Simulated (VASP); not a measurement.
VASP runs on LaH$_{2}$ (space group Fm-3m) share one base input (PBE GGA, plane waves, VASP's PBE PAW potentials (set 64)) and change the settings named in each case.

KPOINTS:
```
kpoints
0
G
 9 9 9
0 0 0
```

**POSCAR**
```
LaH2
3.9996360
  0.0000000000   0.7071068467   0.7071068467
  0.7071068467   0.0000000000   0.7071068467
  0.7071068467   0.7071068467   0.0000000000
La H
1 2
Direct
  0.0000000000   0.0000000000   0.0000000000
  0.7500000000   0.7500000000   0.7500000000
  0.2500000000   0.2500000000   0.2500000000
```

**INCAR**
```
! general
SYSTEM  = LaH2
PREC    = Accurate
ENCUT   = 400
LREAL   = .False.
LASPH   = .True.

! electronic loop
EDIFF   = 1E-6
NELM    = 100
ALGO    = Normal
LMAXMIX = 6

! smearing
ISMEAR  = 1
SIGMA   = 0.1

! functional
GGA     = PE

! ions
ISIF    = 2

! output
LWAVE   = .False.
LCHARG  = .False.
```

POTCAR, in this order: La H (PBE.64 set). Program: vasp_std.

```json
[
 {"change": "base run", "E(σ→0) (eV/atom)": "-4.5172", "pressure (GPa)": "-0.30", "−TS (eV)": "-0.0012", "irreducible k-points": "35"},
 {"change": "KGAMMA = .TRUE., KSPACING = 0.35, KPOINTS file removed", "E(σ→0) (eV/atom)": "-4.5198", "pressure (GPa)": "-0.39", "−TS (eV)": "-0.0011", "irreducible k-points": "16"},
 {"change": "KGAMMA = .TRUE., KSPACING = 0.8, KPOINTS file removed", "E(σ→0) (eV/atom)": "-4.4819", "pressure (GPa)": "0.24", "−TS (eV)": "-0.0095", "irreducible k-points": "4"},
 {"change": "KGAMMA = .TRUE., KSPACING = 0.4, KPOINTS file removed", "E(σ→0) (eV/atom)": "-4.5024", "pressure (GPa)": "-0.33", "−TS (eV)": "-0.0071", "irreducible k-points": "10"},
 {"change": "KGAMMA = .TRUE., KSPACING = 0.6, KPOINTS file removed", "E(σ→0) (eV/atom)": "-4.5173", "pressure (GPa)": "-0.36", "−TS (eV)": "-0.0002", "irreducible k-points": "8"},
 {"change": "KGAMMA = .TRUE., KSPACING = 0.2, KPOINTS file removed", "E(σ→0) (eV/atom)": "-4.5174", "pressure (GPa)": "-0.33", "−TS (eV)": "0.0004", "irreducible k-points": "47"}
]
```
  The base run's pressure lies -0.35 GPa from that at 800 eV (Pulay error).

Left out are runs that ran out of time, are held back, or changed the cell or the kind of run, fixed moments of cells without a moment, rows past the twelfth, gaps on odd meshes, pressures of charged cells and columns that move by less than the noise.

The structure comes from a computed database's LaH2 entry (Fm-3m); how it stands against other phases isn't given here. The cell was not relaxed at this level. The electron count is odd and the run is not spin-polarised, which forces a metal.
